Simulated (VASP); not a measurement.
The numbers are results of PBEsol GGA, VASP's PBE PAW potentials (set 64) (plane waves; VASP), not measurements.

A VASP calculation is set up with these files.

**POSCAR**
```
NaCl
1.0
  0.0000000000   2.3616822485   2.3616822485
  2.3616822485   0.0000000000   2.3616822485
  2.3616822485   2.3616822485   0.0000000000
Na Cl
1 1
Direct
  1.0000000000   0.0000000000   1.0000000000
  0.5000000000   0.5000000000   0.5000000000
```

KPOINTS:
```
Automatic mesh
0
Gamma
10 10 10
0 0 0
```

INCAR:
```
SYSTEM=NaCl
PREC=Accurate; ENCUT=500; LREAL=.False.
LASPH=.True.
EDIFF=1E-6; NELM=100; ALGO=Normal
ISMEAR=0; SIGMA=0.05
GGA=PS
IBRION=2; NSW=40; ISIF=3
EDIFFG=-0.02; PSTRESS=450
LWAVE=.False.; LCHARG=.False.
```

POTCAR, in this order: Na_pv Cl (PBE.64 set). Program: vasp_std.

Output of the run:

File OSZICAR:
```
       N       E                     dE             d eps       ncg     rms          rms(c)
DAV:   1     0.103137050704E+03    0.10314E+03   -0.76143E+03  1043   0.144E+03
DAV:   2     0.630450601639E+00   -0.10251E+03   -0.96589E+02  1164   0.329E+02
DAV:   3    -0.558007301915E+01   -0.62105E+01   -0.61742E+01  1242   0.789E+01
DAV:   4    -0.567899288322E+01   -0.98920E-01   -0.98822E-01  1233   0.993E+00
DAV:   5    -0.568082742800E+01   -0.18345E-02   -0.18344E-02  1305   0.139E+00    0.316E+00
DAV:   6    -0.550176712028E+01    0.17906E+00   -0.27294E-01  1409   0.649E+00    0.226E+00
DAV:   7    -0.547438719641E+01    0.27380E-01   -0.94089E-02  1313   0.342E+00    0.127E+00
DAV:   8    -0.547432425435E+01    0.62942E-04   -0.52040E-03  1187   0.101E+00    0.145E-01
DAV:   9    -0.547429054481E+01    0.33710E-04   -0.12361E-04  1253   0.235E-01    0.327E-02
DAV:  10    -0.547430050557E+01   -0.99608E-05   -0.26087E-05  1228   0.123E-01    0.104E-02
DAV:  11    -0.547430128174E+01   -0.77617E-06   -0.65196E-06  1191   0.394E-02
   1 F= 0.19250956E+01 E0= 0.19250956E+01  d E =0.192510E+01
```

**OUTCAR**
```
------------------------ aborting loop because EDIFF is reached ----------------------------------------
  FORCE on cell =-STRESS in cart. coord.  units (eV):
  Direction    XX          YY          ZZ          XY          YZ          ZX
  --------------------------------------------------------------------------------------
  Total        7.3763051      7.3763051      7.3763051     -0.0000000      0.0000000     -0.0000000
  in kB      448.5956534    448.5956534    448.5956534     -0.0000000      0.0000000     -0.0000000
  external PRESSURE =      -1.4043466 kB  Pullay stress =     450.0000000 kB
  volume of cell :       26.34
      direct lattice vectors                 reciprocal lattice vectors
     0.000000000  2.361682249  2.361682249    -0.211713494  0.211713494  0.211713494
     2.361682249  0.000000000  2.361682249     0.211713494 -0.211713494  0.211713494
     2.361682249  2.361682249  0.000000000     0.211713494  0.211713494 -0.211713494
  FREE ENERGIE OF THE ION-ELECTRON SYSTEM (eV)
  ---------------------------------------------------
  free  energy   TOTEN  =        -5.4743012817 eV

  energy  without entropy=       -5.4743012817  energy(sigma->0) =       -5.47430128
  enthalpy is  TOTEN    =         1.9250956097 eV   P V=        7.3993968914

 reached required accuracy - stopping structural energy minimisation
```
(Selected blocks of OUTCAR.)

The compound is NaCl in the rock salt structure. It was relaxed first under an external pressure of 45 GPa. At such a pressure NaCl's stable phase is the CsCl-type structure; the relaxation keeps the rock salt structure it starts from.
